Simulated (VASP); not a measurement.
## CdTe (F-43m): a series in uniaxial stress along [111]

Strain engineering needs slopes: what does uniaxial stress along [111] do to the lattice and the band edges of CdTe?

Main program and level: VASP 6.6.1; LDA; plane waves and PAW (Cd, Te), in the first sound run; inputs show where later runs differ.

**1. Starting point**

It takes space group F-43m (No. 216, cubic). Conventional cell: a = 6.481 Å, b = 6.481 Å, c = 6.481 Å, α = 90.00°, β = 90.00°, γ = 90.00°. Nearest to Cd lie 4 Te at 2.81 Å. Nearest to Te lie 4 Cd at 2.81 Å. Farther neighbours and most contacts between anions are not listed.

**2. Relax the crystal, LDA**

The series starts from the cell that this level prefers, so that zero strain is near zero stress.

This step took 2 runs in a row; the last is shown.

Level: LDA; plane waves and PAW (Cd, Te).

File INCAR:

```
SYSTEM = CdTe
PREC = Accurate
ENCUT = 450
EDIFF = 1E-07
NELM = 120
ISMEAR = 0
SIGMA = 0.02
LREAL = .FALSE.
ALGO = Normal
GGA = CA
NBANDS = 15
LASPH = .TRUE.
LORBIT = 11
LWAVE = .FALSE.
LCHARG = .FALSE.
KPAR = 16
IBRION = 2
NSW = 40
ISIF = 3
EDIFFG = -0.005
POTIM = 0.4
```

File POSCAR:

```
CdTe
1.0
    0.0000000000      3.2089821091      3.2089821091
    3.2089821091      0.0000000000      3.2089821091
    3.2089821091      3.2089821091      0.0000000000
Cd Te
1 1
Direct
    0.0000000000      0.0000000000      0.0000000000
    0.2500000000      0.2500000000      0.2500000000
```

File KPOINTS:

```
Automatic mesh
0
Gamma
8 8 8
0 0 0
```

The projector-augmented-wave data sets are Cd and Te (LDA family, release 64).

Command:

```console
$ mpirun -np 16 vasp_std
```

The program printed:

```text
[banner, memory and clock lines left out]
running   16 mpi-ranks, on    1 nodes
[...]
|                                                                             |
|           W    W    AA    RRRRR   N    N  II  N    N   GGGG   !!!           |
|           W    W   A  A   R    R  NN   N  II  NN   N  G    G  !!!           |
|           W    W  A    A  R    R  N N  N  II  N N  N  G       !!!           |
|           W WW W  AAAAAA  RRRRR   N  N N  II  N  N N  G  GGG   !            |
|           WW  WW  A    A  R   R   N   NN  II  N   NN  G    G                |
|           W    W  A    A  R    R  N    N  II  N    N   GGGG   !!!           |
|                                                                             |
|     For optimal performance we recommend to set                             |
|       NCORE = 2 up to number-of-cores-per-socket                            |
|     NCORE specifies how many cores store one orbital (NPAR=cpu/NCORE).      |
|     This setting can greatly improve the performance of VASP for DFT.       |
[...]
DAV:   4    -0.629292908154E+01   -0.35194E-01   -0.35191E-01  1298   0.418E+00
[...]
DAV:  11    -0.605062394989E+01   -0.39073E-05   -0.20771E-05  1089   0.409E-02    0.319E-02
DAV:  12    -0.605062297955E+01    0.97034E-06   -0.21116E-06   998   0.121E-02    0.158E-02
DAV:  13    -0.605062291535E+01    0.64203E-07   -0.55036E-07  1017   0.340E-03
   1 F= -.60506229E+01 E0= -.60506229E+01  d E =-.605062E+01
[...]
N       E                     dE             d eps       ncg     rms          rms(c)
DAV:   1    -0.605075524936E+01   -0.13227E-03   -0.24533E-03  1038   0.600E-01    0.856E-02
DAV:   2    -0.605063910093E+01    0.11615E-03   -0.29544E-04  1003   0.256E-01    0.277E-02
DAV:   3    -0.605062797634E+01    0.11125E-04   -0.24067E-05  1017   0.491E-02    0.231E-02
DAV:   4    -0.605062611640E+01    0.18599E-05   -0.28907E-06   989   0.124E-02    0.382E-03
DAV:   5    -0.605062602084E+01    0.95560E-07   -0.28256E-07   946   0.684E-03
   2 F= -.60506260E+01 E0= -.60506260E+01  d E =-.310550E-05
 trial-energy change:   -0.000003  1 .order   -0.000004   -0.000013    0.000004
 step:   0.6571(harm=  0.7447)  dis= 0.00000  next Energy=    -6.050627 (dE=-0.391E-05)
 reached required accuracy - stopping structural energy minimisation
```

The job ended after 8.8 s (16 MPI ranks of Intel Xeon Platinum 8488C (Sapphire Rapids), shared host; peak memory 2.9 GiB).

The logs omit lines about the potential files and the build; timing stands in the text.

Parts of OUTCAR (step 2):

```text
  Total        0.0051086      0.0051086      0.0051086      0.0000000     -0.0000000     -0.0000000
  in kB        0.1239534      0.1239534      0.1239534      0.0000000     -0.0000000     -0.0000000
  external PRESSURE =       0.1239534 kB  Pullay stress =       0.0000000 kB

 POSITION                                       TOTAL-FORCE (eV/Angst)
 -----------------------------------------------------------------------------------
      0.00000      0.00000      0.00000         0.000000     -0.000000     -0.000000
      1.60403      1.60403      1.60403        -0.000000      0.000000      0.000000
 -----------------------------------------------------------------------------------
    total drift:                                0.000000      0.000000      0.000000

  FREE ENERGIE OF THE ION-ELECTRON SYSTEM (eV)
  ---------------------------------------------------
  free  energy   TOTEN  =        -6.0506260208 eV

  energy  without entropy=       -6.0506260208  energy(sigma->0) =       -6.05062602

 reached required accuracy - stopping structural energy minimisation

[... 3 further parts left out ...]
[key lines of the parts left out:]
E-fermi :   2.5537
```

Numbers from this step:

| Quantity | Value |
| --- | --- |
| energy(sigma→0) of the program | -6.0506 eV |
| stress, compression positive | 0.01 along [111], 0.01 across it (mean), GPa |
| volume | 66.032 Å³ |
| ionic steps | 2 |

**3. Strain across the axis, LDA**

One member in full: the axis is strained by 1 %, and the two directions across it are strained alike until their mean stress is under 0.012 GPa or five steps are spent.

This step took 3 runs, each at a new trial strain with the atoms of the one before; the last is shown.

Level: LDA; plane waves and PAW (Cd, Te); cell typed or built by script.

Edit INCAR of step 2 so:

```diff
@@ -15,7 +15,7 @@
 LCHARG = .FALSE.
-KPAR = 16
-IBRION = 2
-NSW = 40
-ISIF = 3
-EDIFFG = -0.005
-POTIM = 0.4
+KPAR = 4
+IBRION = 1
+NSW = 25
+ISIF = 2
+EDIFFG = -0.004
+POTIM = 0.3
```

File POSCAR:

```
CdTe
1.0
    0.0275371470      3.2263713110      3.2263713110
    3.2263713110      0.0275371470      3.2263713110
    3.2263713110      3.2263713110      0.0275371470
Cd Te
1 1
Direct
    0.0009259219      0.0009259219      0.0009259219
    0.2490740781      0.2490740781      0.2490740781
```

KPOINTS is that of step 2.

Command:

```console
$ mpirun -np 4 vasp_std
```

The program printed:

```text
[banner, memory and clock lines left out]
running    4 mpi-ranks, on    1 nodes
[...]
LDA part: xc-table for (Slater(with rela. corr.)+CA(PZ))
 , standard interpolation
 POSCAR, INCAR and KPOINTS ok, starting setup
[...]
entering main loop
       N       E                     dE             d eps       ncg     rms          rms(c)
DAV:   1     0.946192234319E+02    0.94619E+02   -0.77443E+03  1966   0.932E+02
DAV:   2    -0.276750428547E+01   -0.97387E+02   -0.93295E+02  2349   0.241E+02
DAV:   3    -0.625767961718E+01   -0.34902E+01   -0.34849E+01  2321   0.475E+01
DAV:   4    -0.629203687759E+01   -0.34357E-01   -0.34355E-01  3037   0.414E+00
[...]
DAV:  11    -0.604960897319E+01   -0.39373E-05   -0.20865E-05  2470   0.407E-02    0.316E-02
DAV:  12    -0.604960801476E+01    0.95843E-06   -0.20817E-06  2283   0.120E-02    0.158E-02
DAV:  13    -0.604960795087E+01    0.63887E-07   -0.54692E-07  2412   0.335E-03
   1 F= -.60496080E+01 E0= -.60496080E+01  d E =-.604961E+01
 BRION: g(F)=  0.275E-05 g(S)=  0.000E+00
[...]
N       E                     dE             d eps       ncg     rms          rms(c)
DAV:   1    -0.604961010704E+01   -0.20923E-05   -0.41896E-04  2069   0.136E-01    0.415E-03
DAV:   2    -0.604961031975E+01   -0.21271E-06   -0.24568E-06  2405   0.118E-02    0.200E-03
DAV:   3    -0.604961031584E+01    0.39138E-08   -0.23088E-08  1283   0.127E-03
   2 F= -.60496103E+01 E0= -.60496103E+01  d E =-.236496E-05
 BRION: g(F)=  0.135E-05 g(S)=  0.000E+00 retain N=  1 mean eig= 3.35
 eig:   3.352
[...]
N       E                     dE             d eps       ncg     rms          rms(c)
DAV:   1    -0.604961170510E+01   -0.13853E-05   -0.23201E-03  1992   0.320E-01    0.733E-03
DAV:   2    -0.604961289529E+01   -0.11902E-05   -0.13685E-05  2440   0.279E-02    0.261E-03
DAV:   3    -0.604961287913E+01    0.16156E-07   -0.11587E-07  1752   0.287E-03
   3 F= -.60496129E+01 E0= -.60496129E+01  d E =-.256330E-05
 BRION: g(F)=  0.494E-09 g(S)=  0.000E+00 retain N=  1 mean eig= 3.42
 eig:   3.417
 reached required accuracy - stopping structural energy minimisation
```

It took 24 s on 4 MPI ranks; peak memory 0.75 GiB.

From OUTCAR (step 3):

```text
  Total       -0.0771294     -0.0771294     -0.0771294     -0.0774714     -0.0774714     -0.0774714
  in kB       -1.8636019     -1.8636019     -1.8636019     -1.8718666     -1.8718666     -1.8718666
  external PRESSURE =      -1.8636019 kB  Pullay stress =       0.0000000 kB

 POSITION                                       TOTAL-FORCE (eV/Angst)
 -----------------------------------------------------------------------------------
      0.00561      0.00561      0.00561        -0.000053     -0.000053     -0.000053
      1.61446      1.61446      1.61446         0.000053      0.000053      0.000053
 -----------------------------------------------------------------------------------
    total drift:                                0.000123      0.000123      0.000123

  FREE ENERGIE OF THE ION-ELECTRON SYSTEM (eV)
  ---------------------------------------------------
  free  energy   TOTEN  =        -6.0496128791 eV

  energy  without entropy=       -6.0496128791  energy(sigma->0) =       -6.04961288

[... 1 part as in an earlier step ...]

[... 3 further parts left out ...]
[key lines of the parts left out:]
E-fermi :   2.5045
```

Read from the output:

| Quantity | Value |
| --- | --- |
| energy(sigma→0) of the program | -6.0496 eV |
| stress, compression positive | -0.56 along [111], 0.00 across it (mean), GPa |
| ionic steps | 3 |

**4. Band edges, HSE06**

Short lines in KPOINTS_OPT sample the zone centre along and across the axis, for masses, and the other valleys.

Level: HSE06; plane waves and PAW (Cd, Te); cell typed or built by script.

File INCAR:

```
SYSTEM = CdTe
PREC = Accurate
ENCUT = 450
EDIFF = 1E-06
NELM = 100
ISMEAR = 0
SIGMA = 0.02
LREAL = .FALSE.
ALGO = Normal
LHFCALC = .TRUE.
AEXX = 0.25
GGA = PE
HFSCREEN = 0.2
LASPH = .TRUE.
NBANDS = 14
PRECFOCK = Fast
LWAVE = .FALSE.
LCHARG = .FALSE.
KPAR = 4
```

File POSCAR:

```
CdTe
1.0
    0.0275371470      3.2263713110      3.2263713110
    3.2263713110      0.0275371470      3.2263713110
    3.2263713110      3.2263713110      0.0275371470
Cd Te
1 1
Direct
    0.0008663723      0.0008663723      0.0008663723
    0.2491336277      0.2491336277      0.2491336277
```

File KPOINTS:

```
Automatic mesh
0
Gamma
4 4 4
0 0 0
```

File KPOINTS_OPT:

```
Line mode
6
Line-mode
Reciprocal
  0.00000000   0.00000000   0.00000000
  0.02977305   0.02977305   0.02977305

  0.00000000   0.00000000   0.00000000
 -0.01799977   0.01799977  -0.00000000

  0.31000000   0.31000000   0.00000000
  0.50000000   0.50000000   0.00000000

  0.00000000   0.31000000   0.31000000
  0.00000000   0.50000000   0.50000000

  0.45000000   0.45000000   0.45000000
  0.50000000   0.50000000   0.50000000

  0.45000000   0.00000000   0.00000000
  0.50000000   0.00000000   0.00000000

  0.42500000   0.42500000   0.00000000
  0.42521913   0.45067465   0.02567465

  0.50000000   0.50000000   0.50000000
  0.48200023   0.51799977   0.50000000
```

Command:

```console
$ mpirun -np 4 vasp_std
```

The program printed:

```text
[banner, memory and clock lines left out]
running    4 mpi-ranks, on    1 nodes
[...]
|                                                                             |
|               ----> ADVICE to this user running VASP <----                  |
|                                                                             |
|     You enforced a specific xc type in the INCAR file but a different       |
|     [... a line on the potential file left out ...]
|     I HOPE YOU KNOW WHAT YOU ARE DOING!                                     |
|                                                                             |

 LDA part: xc-table for (Slater+PW92), standard interpolation
 found WAVECAR, reading the header
 POSCAR, INCAR and KPOINTS ok, starting setup
[...]
reading WAVECAR
 the WAVECAR file was read successfully
 initial charge from wavefunction
 entering main loop
       N       E                     dE             d eps       ncg     rms          rms(c)
DAV:   1    -0.600153364923E+01   -0.60015E+01   -0.18838E+00   364   0.139E+01    0.104E+01
DAV:   2    -0.599744561990E+01    0.40880E-02   -0.11151E-01   394   0.469E+00    0.682E+00
DAV:   3    -0.599322955590E+01    0.42161E-02   -0.16205E-02   436   0.168E+00    0.422E+00
DAV:   4    -0.599253136929E+01    0.69819E-03   -0.17546E-03   406   0.413E-01    0.253E+00
DAV:   5    -0.599236552085E+01    0.16585E-03   -0.29459E-04   394   0.131E-01    0.153E+00
DAV:   6    -0.599233993375E+01    0.25587E-04   -0.64341E-05   400   0.600E-02    0.926E-01
DAV:   7    -0.599233497024E+01    0.49635E-05   -0.82302E-06   382   0.244E-02    0.555E-01
DAV:   8    -0.599233540037E+01   -0.43013E-06   -0.22869E-06   372   0.134E-02
   1 F= -.59923354E+01 E0= -.59923354E+01  d E =-.462735E-27
 Start KPOINTS_OPT (optional k-point list driver)
k-point batch [1-13\48]
       N       E                     dE             ncg
DAV:   1     0.720105813895E+03   -0.17929E+03      364
DAV:   2    -0.947524932954E+03   -0.16676E+04      376
DAV:   3    -0.106656841029E+04   -0.11904E+03      430
DAV:   4    -0.107051682485E+04   -0.39484E+01      516
DAV:   5    -0.107054313756E+04   -0.26313E-01      412
DAV:   6    -0.107054335137E+04   -0.21380E-03      486
DAV:   7    -0.107054335329E+04   -0.19217E-05      290
DAV:   8    -0.107054335333E+04   -0.45268E-07      272
[...]
k-point batch [40-48\48]
       N       E                     dE             ncg
DAV:   1     0.249545308823E+04   -0.38321E+04      260
DAV:   2     0.140844489038E+04   -0.10870E+04      264
DAV:   3     0.135029278588E+04   -0.58152E+02      342
DAV:   4     0.134932636238E+04   -0.96642E+00      366
DAV:   5     0.134932031109E+04   -0.60513E-02      306
DAV:   6     0.134932027030E+04   -0.40790E-04      360
DAV:   7     0.134932026985E+04   -0.44292E-06      222
```

Wall time 7.5 min (4 MPI ranks); peak memory 1.2 GiB.

Parts of OUTCAR (step 4):

```text
  LATTYP: Found a trigonal (rhomboedric) cell.
 ALAT       =     4.5628611602
 COS(alpha) =     0.5085164992

 Subroutine GETGRP returns: Found  6 space group operations
 (whereof  6 operations were pure point group operations)

The static configuration has the point symmetry C_3v.

 Found     13 irreducible k-points:

   k-points           NKPTS =     13   k-points in BZ     NKDIM =     64   number of bands    NBANDS=     14

   dimension x,y,z NGX =    32 NGY =   32 NGZ =   32
   dimension x,y,z NGXF=    64 NGYF=   64 NGZF=   64

   ENCUT  =  450.0 eV  33.07 Ry    5.75 a.u.   7.89  7.89  7.89*2*pi/ulx,y,z

   NELECT =      18.0000    total number of electrons

  exchange ACFDT corr.  =         0.00000000  see jH, gK, PRB 81, 115126

 E-fermi :   2.3447

 k-point     1 :       0.0000    0.0000    0.0000
  band No.  band energies     occupation
    ...
      5      -7.2503      2.00000
      6      -7.2503      2.00000
      7       2.1212      2.00000
      8       2.1964      2.00000
      9       2.1964      2.00000
     10       3.8365      0.00000
     11       7.5670      0.00000
     12       7.6905      0.00000
     13       7.6905      0.00000
     14      10.7613      0.00000

 k-point     2 :       0.2500    0.0000   -0.0000
  band No.  band energies     occupation
    ...
      5      -7.2515      2.00000
      6      -7.2502      2.00000
      7      -0.7443      2.00000
      8       1.6525      2.00000
      9       1.7144      2.00000
     10       5.0246      0.00000
     11       8.1927      0.00000
     12       8.2588      0.00000
     13       8.5255      0.00000
     14      11.4440      0.00000

 POSITION                                       TOTAL-FORCE (eV/Angst)
 -----------------------------------------------------------------------------------
      0.00561      0.00561      0.00561         0.004127      0.004127      0.004127
      1.61446      1.61446      1.61446        -0.004127     -0.004127     -0.004127
 -----------------------------------------------------------------------------------
    total drift:                               -0.000222     -0.000215     -0.000248

  FREE ENERGIE OF THE ION-ELECTRON SYSTEM (eV)
  ---------------------------------------------------
  free  energy   TOTEN  =        -5.9923354004 eV

  energy  without entropy=       -5.9923354004  energy(sigma->0) =       -5.99233540

[... 1 part as in an earlier step ...]

[... 7 further parts left out ...]
```

Numbers from this step:

| Property | Result |
| --- | --- |
| energy(sigma→0) of the program | -5.9923 eV |

[end of part 1 of 2]

[Lines on the potential files, build, host, timing and source positions are cut from VASP's logs without a mark.]

[Logs are printed without paths, hosts, clocks, repeated set-up lines and the standing remarks that a program may print on its own settings, such as how far it seeks lower states.]

[Hosts, paths, dates, database ids (printed as entryN), source tags and the programs' standing remarks are cut or masked in the printed files.]

[In band tables of VASP the shares of atoms and orbitals are scaled to a sum of 1 inside the atoms' spheres.]
